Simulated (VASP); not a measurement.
All values below come from PBE GGA, VASP's PBE PAW potentials (set 64) (plane waves; VASP).

Input for VASP

POSCAR:
```
TlCl
1
    3.8932625248     0.0000000000     0.0000000000
    0.0000000000     3.8932625248     0.0000000000
    0.0000000000     0.0000000000     3.8932625248
Tl Cl
1 1
Direct
  0.0000000000   0.0000000000   0.0000000000
  0.5000000000   0.5000000000   0.5000000000
```

KPOINTS:
```
Automatic mesh
0
Gamma
7 7 7
0 0 0
```

### INCAR
```
ALGO = Normal
EDIFF = 1E-6
EDIFFG = -0.02
ENCUT = 500
GGA = PE
IBRION = 2
ISIF = 3
ISMEAR = 0
LASPH = T
LCHARG = F
LMAXMIX = 4
LREAL = F
LWAVE = F
NELM = 100
NSW = 40
PREC = Accurate
PSTRESS = 50
SIGMA = 0.05
SYSTEM = TlCl
```

POTCAR, in this order: Tl_d Cl (PBE.64 set). Program: vasp_std.

The resulting files:

OSZICAR:
```
       N       E                     dE             d eps       ncg     rms          rms(c)
DAV:   1     0.100225292501E+03    0.10023E+03   -0.98842E+03   568   0.121E+03
DAV:   2    -0.234163410622E+01   -0.10257E+03   -0.99854E+02   710   0.260E+02
DAV:   3    -0.643344353264E+01   -0.40918E+01   -0.40852E+01   626   0.471E+01
DAV:   4    -0.646318714077E+01   -0.29744E-01   -0.29742E-01   686   0.475E+00
DAV:   5    -0.646362153820E+01   -0.43440E-03   -0.43440E-03   668   0.551E-01    0.305E+00
DAV:   6    -0.604749581737E+01    0.41613E+00   -0.82384E-01   626   0.527E+00    0.200E+00
DAV:   7    -0.601683848021E+01    0.30657E-01   -0.17120E-01   608   0.212E+00    0.124E+00
DAV:   8    -0.601585980070E+01    0.97868E-03   -0.25270E-02   608   0.121E+00    0.209E-01
DAV:   9    -0.601535371383E+01    0.50609E-03   -0.27276E-03   680   0.292E-01    0.110E-01
DAV:  10    -0.601559488106E+01   -0.24117E-03   -0.60427E-04   596   0.142E-01    0.356E-02
DAV:  11    -0.601558956007E+01    0.53210E-05   -0.26362E-05   706   0.396E-02    0.111E-02
DAV:  12    -0.601558989427E+01   -0.33420E-06   -0.37826E-06   608   0.150E-02
   1 F= -.41739679E+01 E0= -.41739679E+01  d E =-.417397E+01
       N       E                     dE             d eps       ncg     rms          rms(c)
DAV:   1    -0.953376667233E+01   -0.35182E+01   -0.66551E+01   560   0.693E+01    0.114E+01
DAV:   2    -0.629166073479E+01    0.32421E+01   -0.76611E+00   560   0.248E+01    0.331E+00
DAV:   3    -0.593505535436E+01    0.35661E+00   -0.13691E+00   566   0.100E+01    0.200E+00
DAV:   4    -0.592670439125E+01    0.83510E-02   -0.31574E-02   580   0.159E+00    0.937E-01
DAV:   5    -0.592624660872E+01    0.45778E-03   -0.43887E-03   590   0.530E-01    0.190E-01
DAV:   6    -0.592639838624E+01   -0.15178E-03   -0.48028E-04   692   0.172E-01    0.516E-02
DAV:   7    -0.592640762915E+01   -0.92429E-05   -0.22107E-05   608   0.402E-02    0.312E-02
DAV:   8    -0.592641469251E+01   -0.70634E-05   -0.11155E-05   608   0.315E-02    0.487E-03
DAV:   9    -0.592641531527E+01   -0.62276E-06   -0.83962E-07   424   0.783E-03
   2 F= -.43174735E+01 E0= -.43174735E+01  d E =-.143506E+00
       N       E                     dE             d eps       ncg     rms          rms(c)
DAV:   1    -0.594106153332E+01   -0.14647E-01   -0.67053E-01   560   0.725E+00    0.111E+00
DAV:   2    -0.591037774717E+01    0.30684E-01   -0.62617E-02   560   0.207E+00    0.347E-01
DAV:   3    -0.590619932116E+01    0.41784E-02   -0.15766E-02   560   0.108E+00    0.257E-01
DAV:   4    -0.590613680189E+01    0.62519E-04   -0.48503E-04   560   0.177E-01    0.467E-02
DAV:   5    -0.590612714392E+01    0.96580E-05   -0.81809E-05   632   0.678E-02    0.181E-02
DAV:   6    -0.590612855157E+01   -0.14077E-05   -0.67559E-06   572   0.208E-02    0.531E-03
DAV:   7    -0.590612879702E+01   -0.24545E-06   -0.41795E-07   280   0.602E-03
   3 F= -.43189790E+01 E0= -.43189790E+01  d E =-.145011E+00
```

**OUTCAR**
```
------------------------ aborting loop because EDIFF is reached ----------------------------------------
  FORCE on cell =-STRESS in cart. coord.  units (eV):
  Direction    XX          YY          ZZ          XY          YZ          ZX
  --------------------------------------------------------------------------------------
  Total        1.5768909      1.5768909      1.5768909     -0.0000000      0.0000000     -0.0000000
  in kB       49.6768138     49.6768138     49.6768138     -0.0000000      0.0000000     -0.0000000
  external PRESSURE =      -0.3231862 kB  Pullay stress =      50.0000000 kB
  volume of cell :       50.86
      direct lattice vectors                 reciprocal lattice vectors
     3.704982548  0.000000000  0.000000000     0.269906804 -0.000000000  0.000000000
     0.000000000  3.704982548  0.000000000     0.000000000  0.269906804 -0.000000000
    -0.000000000  0.000000000  3.704982548    -0.000000000  0.000000000  0.269906804
  FREE ENERGIE OF THE ION-ELECTRON SYSTEM (eV)
  ---------------------------------------------------
  free  energy   TOTEN  =        -5.9061287970 eV

  energy  without entropy=       -5.9061287970  energy(sigma->0) =       -5.90612880
  enthalpy is  TOTEN    =        -4.3189789853 eV   P V=        1.5871498117

 reached required accuracy - stopping structural energy minimisation
```
(Selected blocks of OUTCAR.)

CONTCAR:
```
TlCl
   1.00000000000000
     3.7049825484300527    0.0000000000000000    0.0000000000000000
     0.0000000000000000    3.7049825484300527    0.0000000000000000
    -0.0000000000000000    0.0000000000000000    3.7049825484300527
  Tl              Cl
     1     1
Direct
     0.0000000000000000    0.0000000000000000    0.0000000000000000
     0.5000000000000000    0.5000000000000000    0.5000000000000000
```

Energy and stress use the plane-wave basis of the starting cell.

The compound is TlCl in the CsCl type structure. This run relaxes it under an external pressure of 5 GPa. Symmetry was kept, so distortions that lower it aren't found.
